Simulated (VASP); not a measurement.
# AcN in VASP: further runs

Runs on AcN. Level: PBE. Tasks: relaxation of shape and atoms at fixed volume, single point.

Everything below comes from runs of VASP 6.6.1. Logs are shortened: lines on timing, memory, paths and dates and some standing lists are left out, and cuts for length are marked.

## (1) The cell of the first run

It takes space group P6_3/mmc (No. 194, hexagonal). The conventional cell has a = 3.798 Å, b = 3.798 Å, c = 6.673 Å, α = 90.00°, β = 90.00°, γ = 120.00°. Ac (site symmetry -3m) has 6 N at 2.76 Å and 2 Ac at 3.34 Å within 3.6 Å. Within 3.6 Å of N (site symmetry -6m2) lie 6 Ac at 2.76 Å.

## (2) Relaxation of shape and atoms at fixed volume, PBE

File INCAR:

```
ALGO = Normal
EDIFF = 1E-6
EDIFFG = -0.01
ENCUT = 600
GGA = PE
IBRION = 2
ISIF = 4
ISMEAR = 0
LASPH = T
LCHARG = F
LREAL = F
LWAVE = F
NELM = 100
NSW = 60
PREC = Accurate
SIGMA = 0.05
```

File KPOINTS:

```
k-points
0
Gamma
  10 10 6
```

File POSCAR:

```
AcN
1.0
    3.7980533503      0.0000000000      0.0000000000
   -1.8990266752      3.2892106863      0.0000000000
    0.0000000000      0.0000000000      6.6726801179
Ac N
2 2
Direct
    0.0000000000      0.0000000000      0.0000000000
    0.0000000000      0.0000000000      0.5000000000
    0.3333333333      0.6666666667      0.2500000000
    0.6666666667      0.3333333333      0.7500000000
```

Potentials or basis: VASP PAW PBE potentials, release 64 (Ac, N).

On the command line:

```sh
> cat potpaw_PBE.64/Ac/POTCAR potpaw_PBE.64/N/POTCAR > POTCAR
> mpirun -np 1 vasp_std > vasp.out
```

OUTCAR:

```text
EDIFF = 1E-6
   EDIFFG = -0.01
   ENCUT = 600
   GGA = PE
   IBRION = 2
   ISIF = 4
   ISMEAR = 0
   LASPH = T
   LREAL = F
   NELM = 100
   NSW = 60
   PREC = Accurate

 ion  position               nearest neighbor table
   1  0.000  0.000  0.000-   2 3.34   2 3.34
   2  0.000  0.000  0.500-   1 3.34   1 3.34
   3  0.333  0.667  0.250-
   4  0.667  0.333  0.750-

  LATTYP: Found a hexagonal cell.
 ALAT       =     3.7980533503
 C/A-ratio  =     1.7568684540

  Lattice vectors:

 A1 = (   3.7980533503,   0.0000000000,   0.0000000000)
 A2 = (  -1.8990266752,   3.2892106863,   0.0000000000)
 A3 = (   0.0000000000,   0.0000000000,   6.6726801179)

Analysis of symmetry for initial positions (statically):
=====================================================================
 Subroutine PRICEL returns:
 Original cell was already a primitive cell.

 Routine SETGRP: Setting up the symmetry group for a
 hexagonal supercell.

 Subroutine GETGRP returns: Found 24 space group operations
 (whereof 12 operations were pure point group operations)
 out of a pool of 24 trial point group operations.

The static configuration has the point symmetry D_3d.
 The point group associated with its full space group is D_6h.

Analysis of symmetry for dynamics (positions and initial velocities):
=====================================================================
 Subroutine PRICEL returns:
 Original cell was already a primitive cell.

 Routine SETGRP: Setting up the symmetry group for a
 hexagonal supercell.

 Subroutine GETGRP returns: Found 24 space group operations
 (whereof 12 operations were pure point group operations)
 out of a pool of 24 trial point group operations.

The dynamic configuration has the point symmetry D_3d.
 The point group associated with its full space group is D_6h.

 Subroutine INISYM returns: Found 24 space group operations
 (whereof 12 operations are pure point group operations),
 and found     1 'primitive' translations

----------------------------------------------------------------------------------------

                                     Primitive cell

  volume of cell :      83.3591

  direct lattice vectors                    reciprocal lattice vectors
     3.798053350  0.000000000  0.000000000     0.263292773  0.152012154  0.000000000
    -1.899026675  3.289210686  0.000000000     0.000000000  0.304024307  0.000000000
     0.000000000  0.000000000  6.672680118     0.000000000  0.000000000  0.149864819

  length of vectors
[... 89 lines left out ...]
   NSW    =     60    number of steps for IOM
   IBRION =      2    ionic relax: 0-MD 1-quasi-New 2-CG
   NFREE  =      1    steps in history (QN), initial steepest desc. (CG)
   ISIF   =      4    stress and relaxation
   ISYM   =      2    0-nonsym 1-usesym 2-fastsym
   POTIM  = 0.5000    time-step for ionic-motion
   TEBEG  =    0.0;   TEEND  =   0.0 temperature during run
   PSTRESS=    0.0 pullay stress
   NELECT =      32.0000    total number of electrons
   NUPDOWN=      -1.0000    fix difference up-down
   EMIN   =  10.00;   EMAX   =-10.00  energy-range for DOS
   EFERMI =   0.00;   METHOD = LEGACY
   ISMEAR =     0;   SIGMA  =   0.05  broadening in eV -4-tet -1-fermi 0-gaus
   EFERMI_NEDOS =   21; number of points for ismear=-14 and -15
   IALGO  =     38    algorithm
   IMIX   =      4    mixing-type and parameters
     AMIX     =   0.40;   BMIX     =  1.00
     AMIX_MAG =   1.60;   BMIX_MAG =  1.00
  volume/ion in A,a.u.               =      20.84       140.63
  Fermi-wavevector in a.u.,A,eV,Ry     =   1.189800  2.248395 19.260720  1.415623
  Thomas-Fermi vector in A             =   2.325899
   LORBIT       =      0    0 simple, 1 ext, 2 COOP (PROOUT), +10 PAW based schemes
   GGA     = PE    functional components
   LHFCALC =     F    Hartree Fock is set to
   AEXX    =    0.0000 exact exchange contribution
   IVDW    =     0    specifies the selected vdW correction
   LEPSILON=     F    determine dielectric tensor
   LRPA    =     F    only Hartree local field effects (RPA)
 conjugate gradient relaxation of ions
 non-spin polarized calculation
 Gauss-broadening in eV      SIGMA  =   0.05
  energy-cutoff  :      600.00
  volume of cell :       83.36
 maximum number of plane-waves:      2805
   NGX = 15   NGY = 15   NGZ = 27

 number of electron      32.0000001 magnetization

 Free energy of the ion-electron system (eV)
  ---------------------------------------------------
  ext. energy  EPLUGINS =         0.00000000
  ---------------------------------------------------
  free energy    TOTEN  =       -28.14302914 eV

  energy without entropy =      -28.14284544  energy(sigma->0) =      -28.14293729

 E-fermi :   6.9724     XC(G=0): -10.6365

 val. band max:        6.9374607999   @ k =   0.3000   0.3000   0.0000
 cond. band min:       7.0889021635   @ k =   0.1000   0.0000   0.0000
 fundamental gap:      0.1514413636
 Fermi energy:         6.9724124169

 k-point     1 :       0.0000    0.0000    0.0000
  band No.  band energies     occupation
      1     -27.4590      2.00000
      2     -27.2014      2.00000
      3      -9.5968      2.00000
      4      -6.6113      2.00000
      5      -6.6113      2.00000
      6      -6.2261      2.00000
[... 541 lines left out ...]
     19      10.7626      0.00000
     20      11.7302      0.00000

 [... further k-points ...]

------------------------ aborting loop because EDIFF is reached ----------------------------------------

  FORCE on cell =-STRESS in cart. coord.  units (eV):
  Direction    XX          YY          ZZ          XY          YZ          ZX
  --------------------------------------------------------------------------------------
  -------------------------------------------------------------------------------------
  Total       -0.0196742     -0.0196742     -0.0529868      0.0000000      0.0000000      0.0000000
  in kB       -0.3781411     -0.3781411     -1.0184159      0.0000000      0.0000000      0.0000000
  external PRESSURE =      -0.5915661 kB  Pullay stress =       0.0000000 kB

 VOLUME and BASIS-vectors are now :
 -----------------------------------------------------------------------------
  energy-cutoff  :      600.00
  volume of cell :       83.36
      direct lattice vectors                 reciprocal lattice vectors
     3.798053350  0.000000000  0.000000000     0.263292773  0.152012154  0.000000000
    -1.899026675  3.289210686  0.000000000     0.000000000  0.304024307  0.000000000
     0.000000000  0.000000000  6.672680118     0.000000000  0.000000000  0.149864819

 POSITION                                       TOTAL-FORCE (eV/Angst)
 -----------------------------------------------------------------------------------
      0.00000      0.00000      0.00000         0.000000      0.000000     -0.000000
      0.00000      0.00000      3.33634         0.000000      0.000000     -0.000000
     -0.00000      2.19281      1.66817         0.000000     -0.000000      0.000000
      1.89903      1.09640      5.00451        -0.000000      0.000000      0.000000
 -----------------------------------------------------------------------------------
    total drift:                               -0.000000      0.000000     -0.000000

  FREE ENERGIE OF THE ION-ELECTRON SYSTEM (eV)
  ---------------------------------------------------
  free  energy   TOTEN  =       -28.1430291415 eV

  energy  without entropy=      -28.1428454389  energy(sigma->0) =      -28.14293729

 reached required accuracy - stopping structural energy minimisation
```

OSZICAR:

```text
N       E                     dE             d eps       ncg     rms          rms(c)
DAV:   1     0.403188881677E+03    0.40319E+03   -0.14321E+04  2240   0.170E+03
DAV:   2     0.313262142309E+02   -0.37186E+03   -0.36551E+03  2944   0.436E+02
DAV:   3    -0.297970892002E+02   -0.61123E+02   -0.58253E+02  4160   0.162E+02
DAV:   4    -0.336843002489E+02   -0.38872E+01   -0.38547E+01  3456   0.413E+01
DAV:   5    -0.338323934736E+02   -0.14809E+00   -0.14785E+00  3760   0.734E+00    0.235E+01
DAV:   6    -0.283194130596E+02    0.55130E+01   -0.47641E+01  2872   0.365E+01    0.218E+01
DAV:   7    -0.281899236907E+02    0.12949E+00   -0.64204E+00  3248   0.186E+01    0.134E+01
DAV:   8    -0.281903970126E+02   -0.47332E-03   -0.10839E+00  3404   0.661E+00    0.159E+00
DAV:   9    -0.281407473837E+02    0.49650E-01   -0.29854E-01  3204   0.288E+00    0.496E-01
DAV:  10    -0.281432857080E+02   -0.25383E-02   -0.16811E-02  3084   0.879E-01    0.135E-01
DAV:  11    -0.281430715383E+02    0.21417E-03   -0.47988E-03  3712   0.353E-01    0.789E-02
DAV:  12    -0.281430379783E+02    0.33560E-04   -0.36432E-04  3184   0.141E-01    0.518E-02
DAV:  13    -0.281430292085E+02    0.87698E-05   -0.98075E-05  3824   0.609E-02    0.110E-02
DAV:  14    -0.281430291415E+02    0.67073E-07   -0.69319E-06  2952   0.188E-02
   1 F= -.28143029E+02 E0= -.28142937E+02  d E =-.281430E+02
```

Run time: 58 s. Hardware: 1 thread of Intel Xeon 6975P-C (Granite Rapids), shared host; peak memory 0.3 GiB.

What came out:

```
Free energy             : -28.1430 eV
Pressure after relaxing : -0.1 GPa
Band gap on the k mesh  : zero (band 16 reaches 6.94 eV, above the bottom of band 17 at 6.91 eV)
```

Final structure:
```xyz
4
Lattice="3.7981 0.0000 0.0000 -1.8990 3.2892 0.0000 0.0000 0.0000 6.6727" Properties=species:S:1:pos:R:3 pbc="T T T"
Ac    0.0000    0.0000    0.0000
Ac    0.0000    0.0000    3.3363
N     0.0000    2.1928    1.6682
N     1.8990    1.0964    5.0045
```

Caveat: the relaxation stopped at its first step, so nothing moved; spin-orbit coupling is left out, which moves the levels of the heavy elements.

## (3) Single point, PBE (atom 1 (Ac) moved 0.08 Å along z)

File INCAR:

```
  ALGO = Normal
  EDIFF = 1E-7
  ENCUT = 520
  GGA = PE
  ISIF = 2
  ISMEAR = 0
  LASPH = T
  LCHARG = T
  LELF = T
  LREAL = F
  LVHAR = T
  LWAVE = F
  NBANDS = 24
  NELM = 100
  PREC = Accurate
  SIGMA = 0.05
```

KPOINTS is that of step 2.

File POSCAR:

```
AcN
1.0
    3.7984918472      0.0000000000      0.0000000000
   -1.8992459236      3.2895904357      0.0000000000
    0.0000000000      0.0000000000      6.6734504992
Ac N
2 2
Direct
    0.0000000000      0.0000000000      0.0119878015
    0.0000000000      0.0000000000      0.5000000000
    0.3333333333      0.6666666667      0.2500000000
    0.6666666667      0.3333333333      0.7500000000
```

Potentials or basis: VASP PAW PBE potentials, release 64 (Ac, N).

On the command line:

```sh
> cat potpaw_PBE.64/Ac/POTCAR potpaw_PBE.64/N/POTCAR > POTCAR
> mpirun -np 1 vasp_std > vasp.out
```

Wall time 84 s (1 thread of Intel Xeon 6975P-C (Granite Rapids), shared host); peak memory 0.29 GiB.

Results (log left out):

```
Free energy   : -28.1157 eV
Pressure      : 0.0 GPa
Largest force : 0.728 eV/Å
```

Forces in eV/Å, atoms in the order of the input:
```
Ac   0.000  0.000 -0.628
Ac   0.000  0.000  0.728
N    0.000  0.000 -0.037
N    0.000  0.000 -0.063
```

Levels at points of the mesh, in eV from the Fermi level:
| k point | band 14 | band 15 | band 16 | band 17 | band 18 | band 19 |
| --- | --- | --- | --- | --- | --- | --- |
| (0.00, 0.00, 0.00) | -0.83 | -0.76 | -0.76 | -0.01 | 2.13 | 3.20 |
| (0.50, 0.00, 0.00) | -0.68 | -0.42 | -0.29 | 0.23 | 2.67 | 4.59 |
| (0.00, 0.00, 0.50) | -1.72 | -1.25 | -1.25 | 2.20 | 2.33 | 3.77 |
| (0.50, 0.00, 0.50) | -1.54 | -1.48 | -1.17 | 2.02 | 2.13 | 4.59 |

Caveat: the cell differs from its parent crystal (atom 1 (Ac) moved 0.08 Å along z); spin-orbit coupling is left out, which moves the levels of the heavy elements.
